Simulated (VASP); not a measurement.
Here is a VASP 6.6.1 calculation.

File INCAR:

```
SYSTEM = TePd
PREC = Accurate
ENCUT = 520
EDIFF = 1E-8
ISMEAR = 0
SIGMA = 0.02
LREAL = .False.
LASPH = .True.
NELM = 100
ALGO = Fast
ISIF = 2
LWAVE = .False.
LCHARG = .False.
LEFG = .True.
```

KPOINTS

```
regular mesh
0
Gamma
  8 8 7
  0 0 0
```

POSCAR

```
TePd
1.0
    4.0347723400      0.0000000000      0.0000000000
   -2.0173861700      3.4942153400      0.0000000000
    0.0000000000      0.0000000000      3.9377379000
Pd Te
1 1
Direct
    0.0000000000      0.0000000000      0.0000000000
    0.6666666667      0.3333333333      0.5000000000
```

Potentials or basis: VASP PAW LDA potentials, release 64 (Pd, Te).

Launch:

```console
$ cat potpaw_LDA.64/Pd/POTCAR potpaw_LDA.64/Te/POTCAR > POTCAR
$ mpirun -np 1 vasp_std > vasp.out
```

Predict the pressure.

-16.2 GPa.

Estimate the band gap on the k mesh.

none (metal or under the smearing width).

Stress tensor (GPa, compression positive):
```
-14.21   0.00   0.00
  0.00 -14.21   0.00
  0.00   0.00 -20.05
```

Caveat: so large a pressure means that the cell lies far from this level's equilibrium, or that cutoff or potentials fall short. Spin-orbit coupling is left out, which matters for the levels of Te.

The VASP run behind this (2 atoms in its input) needed 21 s of wall time on one MPI rank of Intel Xeon Platinum 8488C (Sapphire Rapids). The host was shared, so the time is rough.
